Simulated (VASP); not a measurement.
Computed with PBEsol GGA, VASP's PBE PAW potentials (set 64) (plane waves; VASP).

Input for VASP

File KPOINTS:
```
kpoints
0
Gamma
  8 8 4
```

INCAR:
```
# general
SYSTEM =Sc
PREC   =Accurate
ENCUT  =300
LREAL  =.FALSE.   # projection in real space or not
LASPH  =.TRUE.   # aspherical one-centre terms

# electronic loop
EDIFF  =1E-6   # SCF stop (eV)
NELM   =100   # most electronic steps
ALGO   =Normal   # blocked Davidson
LMAXMIX=4   # l cut-off of mixed one-centre charges

# smearing
ISMEAR =1   # Methfessel-Paxton
SIGMA  =0.03   # width (eV)

# functional
GGA    =PS

# spin
ISPIN  =2   # spin-polarised

# ions
ISIF   =2

# output
LWAVE  =.FALSE.
LCHARG =.FALSE.
LORBIT =11
```

### POSCAR
```
Sc
1
    3.2912200000     0.0000000000     0.0000000000
   -1.6456100000     2.8502800000     0.0000000000
    0.0000000000     0.0000000000     5.3325700000
Sc
2
Direct
  0.3517750000   0.6703440000   0.2399420000
  0.6482250000   0.3296560000   0.7600580000
```

POTCAR, in this order: Sc_sv (PBE.64 set). Program: vasp_std. The INCAR's line for the spin-polarised start is left out here.

What VASP printed:

### OSZICAR
```
       N       E                     dE             d eps       ncg     rms          rms(c)
DAV:   1     0.260985030253E+03    0.26099E+03   -0.92350E+03  8944   0.974E+02
DAV:   2    -0.295788207442E+01   -0.26394E+03   -0.26108E+03 11048   0.569E+02
DAV:   3    -0.143233938955E+02   -0.11366E+02   -0.10964E+02 13944   0.117E+02
DAV:   4    -0.144509948196E+02   -0.12760E+00   -0.12742E+00 11752   0.121E+01
DAV:   5    -0.144533906974E+02   -0.23959E-02   -0.23955E-02 14304   0.152E+00    0.982E+00
DAV:   6    -0.132873493608E+02    0.11660E+01   -0.35420E+00 10768   0.209E+01    0.334E+00
DAV:   7    -0.131472115552E+02    0.14014E+00   -0.71386E-01 11656   0.894E+00    0.156E+00
DAV:   8    -0.131438053188E+02    0.34062E-02   -0.54739E-02 11456   0.203E+00    0.723E-01
DAV:   9    -0.131398540637E+02    0.39513E-02   -0.52130E-03 11704   0.643E-01    0.411E-01
DAV:  10    -0.131389255871E+02    0.92848E-03   -0.37455E-03 11032   0.603E-01    0.846E-02
DAV:  11    -0.131393560718E+02   -0.43048E-03   -0.62905E-04 13608   0.214E-01    0.868E-02
DAV:  12    -0.131400283305E+02   -0.67226E-03   -0.32584E-04 13448   0.124E-01    0.115E-01
DAV:  13    -0.131391680415E+02    0.86029E-03   -0.68542E-04 12376   0.157E-01    0.774E-02
DAV:  14    -0.131380992475E+02    0.10688E-02   -0.12422E-03 13440   0.208E-01    0.113E-01
DAV:  15    -0.131380369509E+02    0.62297E-04   -0.19362E-05  9944   0.329E-02    0.118E-01
DAV:  16    -0.131390631767E+02   -0.10262E-02   -0.95940E-04 12192   0.192E-01    0.798E-02
DAV:  17    -0.131400557748E+02   -0.99260E-03   -0.92006E-04 13344   0.186E-01    0.119E-01
DAV:  18    -0.131415102011E+02   -0.14544E-02   -0.83302E-04 13600   0.179E-01    0.165E-01
DAV:  19    -0.131414586955E+02    0.51506E-04   -0.12118E-05  9192   0.345E-02    0.164E-01
DAV:  20    -0.131414947427E+02   -0.36047E-04   -0.25681E-06  9544   0.160E-02    0.166E-01
DAV:  21    -0.131414590089E+02    0.35734E-04   -0.54837E-07  6048   0.108E-02    0.165E-01
DAV:  22    -0.131414752050E+02   -0.16196E-04   -0.19422E-07  4928   0.511E-03    0.165E-01
DAV:  23    -0.131414745138E+02    0.69120E-06   -0.50174E-08  4736   0.382E-03
   1 F= -.13141475E+02 E0= -.13141470E+02  d E =-.121301E-04  mag=     0.8598
```

**OUTCAR**
```
------------------------ aborting loop because EDIFF is reached ----------------------------------------
  FORCE on cell =-STRESS in cart. coord.  units (eV):
  Direction    XX          YY          ZZ          XY          YZ          ZX
  --------------------------------------------------------------------------------------
  Total       -0.8050836     -0.7273542     -1.1460285     -0.1367118     -0.0122794     -0.0950121
  in kB      -25.7852037    -23.2956874    -36.7049812     -4.3786034     -0.3932831     -3.0430466
  external PRESSURE =     -28.5952908 kB  Pullay stress =       0.0000000 kB
  volume of cell :       50.02
      direct lattice vectors                 reciprocal lattice vectors
     3.291220000  0.000000000  0.000000000     0.303838698  0.175421362  0.000000000
    -1.645610000  2.850280000  0.000000000     0.000000000  0.350842724  0.000000000
     0.000000000  0.000000000  5.332570000     0.000000000  0.000000000  0.187526840
 POSITION                                       TOTAL-FORCE (eV/Angst)
 -----------------------------------------------------------------------------------
      0.05464      1.91067      1.27951        -0.141126     -0.021023      0.325016
      1.59097      0.93961      4.05306         0.141126      0.021023     -0.325016
 -----------------------------------------------------------------------------------
    total drift:                                0.000000     -0.000000     -0.000000
  FREE ENERGIE OF THE ION-ELECTRON SYSTEM (eV)
  ---------------------------------------------------
  free  energy   TOTEN  =       -13.1414745138 eV

  energy  without entropy=      -13.1414623837  energy(sigma->0) =      -13.14147047

 total charge

# of ion       s       p       d       tot
------------------------------------------
    1        2.274   6.104   0.989   9.368
    2        2.274   6.104   0.989   9.368
--------------------------------------------------
tot          4.548  12.209   1.978  18.735

 magnetization (x)

# of ion       s       p       d       tot
------------------------------------------
    1        0.002   0.033   0.180   0.216
    2        0.002   0.033   0.180   0.216
--------------------------------------------------
tot          0.005   0.066   0.361   0.431
```
(Selected blocks of OUTCAR.)

### OUTCAR
```
 val. band max:        3.4961987938   @ k =   0.1250   0.0000   0.2500

 cond. band min:       3.4977061463   @ k =  -0.3750  -0.3750   0.2500


 Fermi energy:         3.4966304414

 spin component 1

 k-point     1 :       0.0000    0.0000    0.0000
  band No.  band energies     occupation
      1     -45.8330      1.00000
      2     -45.7705      1.00000
      3     -24.7510      1.00000
      4     -24.4120      1.00000
      5     -24.3996      1.00000
      6     -24.3591      1.00000
      7     -24.3498      1.00000
      8     -24.3432      1.00000
      9      -1.7856      1.00000
     10       1.5872      1.00000
     11       3.6547     -0.00000
     12       4.9338      0.00000
     13       4.9494      0.00000
     14       5.0034      0.00000
     15       5.3034      0.00000
     16       5.3699      0.00000

 k-point     2 :       0.1250    0.0000    0.0000
  band No.  band energies     occupation
      1     -45.8258      1.00000
      2     -45.7670      1.00000
      3     -24.7333      1.00000
      4     -24.4447      1.00000
      5     -24.4234      1.00000
      6     -24.3990      1.00000
      7     -24.3559      1.00000
      8     -24.3506      1.00000
      9      -1.4443      1.00000
     10       1.8721      1.00000
     11       3.4348      1.00649
     12       4.5147      0.00000
     13       5.0733      0.00000
     14       5.1813      0.00000
     15       5.3033      0.00000
     16       5.4488      0.00000

 k-point     3 :       0.0000    0.1250    0.0000
  band No.  band energies     occupation
      1     -45.8255      1.00000
      2     -45.7673      1.00000
      3     -24.7315      1.00000
      4     -24.4503      1.00000
      5     -24.4174      1.00000
      6     -24.3928      1.00000
      7     -24.3599      1.00000
      8     -24.3552      1.00000
      9      -1.4432      1.00000
     10       1.8791      1.00000
     11       3.4520      1.02815
...
```

At this cut-off the stress carries a Pulay error, which pulls relaxed volumes low. The run started with parallel moments of 1 μB on both atoms and ended ferromagnetic, at 0.86 μB per cell. Real scandium is paramagnetic, with no ordered moment; no non-magnetic run is compared here, and so small a moment in a metal can hinge on the k-mesh and smearing. The electronic loop also stopped on the energy change alone: the charge residual, rms(c), had stopped falling and stood above the lowest value it had reached, so the density and the moment may not be fully self-consistent.

The structure comes from a computed database's Sc entry; how it stands against other phases isn't given here. The cell was not relaxed at this level, atoms are displaced from their ideal sites. The run is one of a series of settings (SIGMA = 0.03 against the base run), some of them coarse on purpose.
